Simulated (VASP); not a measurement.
```xyz
2
Lattice="2.6260 0.0000 0.0000 0.0000 2.6260 0.0000 0.0000 0.0000 2.6260" Properties=species:S:1:pos:R:3 pbc="T T T"
Tl     0.0000     0.0000     0.0000
F      1.3130     1.3130     1.3130
```

Calculation: r2SCAN meta-GGA, VASP's PBE PAW potentials (set 64) (plane waves; VASP). Numerical set-up: 520 eV cut-off, 9×9×9 Γ-centred mesh, Gaussian smearing of 0.050 eV, potentials Tl_d F.

Energy and stress use the plane-wave basis of the starting cell. As the cell grows, the effective cut-off falls below 520 eV, so the final cell and energy are approximate; a fresh run from the final cell would be needed to converge them.

**Question.** The ions, cell shape and volume are relaxed. Give the cell that the relaxation ends in.

**Answer.** 
```xyz
2
Lattice="3.1594 0.0000 0.0000 0.0000 3.1594 0.0000 0.0000 0.0000 3.1594" Properties=species:S:1:pos:R:3 pbc="T T T"
Tl     0.0000     0.0000     0.0000
F      1.5797     1.5797     1.5797
```
Space group Pm-3m (221), at a tolerance of 0.03 Å.

**Question.** How do energy and volume change from the first to the last step?

**Answer.** The energy (σ→0) changes by -3162.1 meV/atom and the volume by +74.2 %, in 20 ionic steps.

```tsv
step	E(σ→0) (eV)	max force (eV/Å)	pressure (GPa)	volume (Å³)
1	-52.8341	0.000	238.30	18.11
2	-41.1019	0.000	-94.27	81.30
3	-58.4230	0.000	-28.59	38.98
4	-59.0784	0.000	-10.83	33.81
5	-59.1581	0.000	-0.53	31.64
6	-59.1574	0.000	1.18	31.32
7	-59.1575	0.000	1.18	31.32
8	-59.1575	0.000	1.10	31.33
9	-59.1575	0.000	1.10	31.33
10	-59.1576	0.000	1.10	31.34
11	-59.1576	0.000	1.10	31.34
12	-59.1576	0.000	1.10	31.34
13	-59.1576	0.000	1.11	31.34
14	-59.1576	0.000	1.08	31.34
15	-59.1576	0.000	1.07	31.35
16	-59.1577	0.000	0.98	31.36
17	-59.1578	0.000	0.87	31.38
18	-59.1580	0.000	0.62	31.42
19	-59.1582	0.000	0.14	31.51
20	-59.1582	0.000	0.01	31.54
```

The structure was generated: TlF was put into the CsCl type type (Pm-3m), which need not be its known phase. This run relaxes it. Symmetry was kept, so distortions that lower it aren't found.
